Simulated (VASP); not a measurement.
Level of theory: AM05 GGA, VASP's PBE PAW potentials (set 64) (plane waves; VASP).

VASP ran on this input.

**INCAR**
```
SYSTEM = Pb
PREC = Accurate
ENCUT = 520
EDIFF = 1E-7
NELM = 100
ALGO = Normal
LREAL = .FALSE.
LASPH = .TRUE.
ISMEAR = 0
SIGMA = 0.05
GGA = AM
LMAXMIX = 4
LWAVE = .FALSE.
LCHARG = .FALSE.
LORBIT = 11
ICHARG = 11
```

POSCAR:
```
Pb
1
    0.0000000000     2.4696061533     2.4696061533
    2.4696061533     0.0000000000     2.4696061533
    2.4696061533     2.4696061533    -0.0000000000
Pb
1
Direct
  0.0000000000   0.0000000000   0.0000000000
```

### KPOINTS
```
k-points along high-symmetry lines
15
Line-mode
Reciprocal
  0.000000   0.000000   0.000000 ! GAMMA
  0.500000   0.000000   0.500000 ! X

  0.500000   0.000000   0.500000 ! X
  0.625000   0.250000   0.625000 ! U

  0.375000   0.375000   0.750000 ! K
  0.000000   0.000000   0.000000 ! GAMMA

  0.000000   0.000000   0.000000 ! GAMMA
  0.500000   0.500000   0.500000 ! L

  0.500000   0.500000   0.500000 ! L
  0.500000   0.250000   0.750000 ! W

  0.500000   0.250000   0.750000 ! W
  0.500000   0.000000   0.500000 ! X
```

POTCAR, in this order: Pb_d (PBE.64 set). Program: vasp_std. Read from the step before: CHGCAR.

Output

File OSZICAR:
```
       N       E                     dE             d eps       ncg     rms          rms(c)
DAV:   1     0.102856925146E+03    0.10286E+03   -0.74670E+03  2002   0.152E+03
DAV:   2     0.599583404610E+00   -0.10226E+03   -0.10017E+03  2055   0.327E+02
DAV:   3    -0.397926346102E+01   -0.45788E+01   -0.45448E+01  2401   0.804E+01
DAV:   4    -0.407324911689E+01   -0.93986E-01   -0.93936E-01  2409   0.123E+01
DAV:   5    -0.407710461699E+01   -0.38555E-02   -0.38554E-02  2455   0.223E+00
DAV:   6    -0.407730366676E+01   -0.19905E-03   -0.19905E-03  2708   0.416E-01
DAV:   7    -0.407730566259E+01   -0.19958E-05   -0.19954E-05  2470   0.382E-02
DAV:   8    -0.407730573369E+01   -0.71096E-07   -0.70458E-07  1946   0.574E-03
   1 F= -.40773057E+01 E0= -.40765487E+01  d E =-.151403E-02
```

### OUTCAR
```
 val. band max:        7.4848060491   @ k =   0.5000   0.2321   0.7321

 cond. band min:       7.5097053114   @ k =   0.5714   0.1429   0.5714



 k-point     1 :       0.0000    0.0000    0.0000
  band No.  band energies     occupation
      1      -9.8144      2.00000
      2      -9.8144      2.00000
      3      -9.8144      2.00000
      4      -9.6715      2.00000
      5      -9.6715      2.00000
      6      -4.5869      2.00000
      7      14.7117      0.00000
      8      14.7117      0.00000
      9      14.7117      0.00000
     10      16.9559      0.00000
     11      18.5169      0.00000

 k-point     2 :       0.0357    0.0000    0.0357
  band No.  band energies     occupation
      1      -9.8165      2.00000
      2      -9.8107      2.00000
      3      -9.8107      2.00000
      4      -9.6736      2.00000
      5      -9.6699      2.00000
      6      -4.5539      2.00000
      7      14.4581      0.00000
      8      14.5536      0.00000
      9      14.5536      0.00000
     10      16.8336      0.00000
     11      18.8063      0.00000

 k-point     3 :       0.0714    0.0000    0.0714
  band No.  band energies     occupation
      1      -9.8227      2.00000
      2      -9.7996      2.00000
      3      -9.7996      2.00000
      4      -9.6800      2.00000
      5      -9.6652      2.00000
      6      -4.4549      2.00000
      7      13.8500      0.00000
      8      14.1408      0.00000
      9      14.1408      0.00000
     10      16.5354      0.00000
     11      19.3985      0.00000

 k-point     4 :       0.1071    0.0000    0.1071
  band No.  band energies     occupation
      1      -9.8328      2.00000
      2      -9.7819      2.00000
      3      -9.7819      2.00000
      4      -9.6909      2.00000
      5      -9.6578      2.00000
      6      -4.2900      2.00000
      7      13.0866      0.00000
      8      13.5873      0.00000
      9      13.5873      0.00000
     10      16.1667      0.00000
...
```

The density is held fixed in this step, so its total energy and stress have no physical meaning. Unless said otherwise, spin-orbit coupling is left out, though it shifts the bands of the heavy elements here.

The crystal is Pb in the fcc structure. It was relaxed first. It is a metal: the "val. band max" and "cond. band min" in the output are only the sampled levels on either side of the Fermi level, which is set here from the k-points on the path, and the space between them is no band gap.
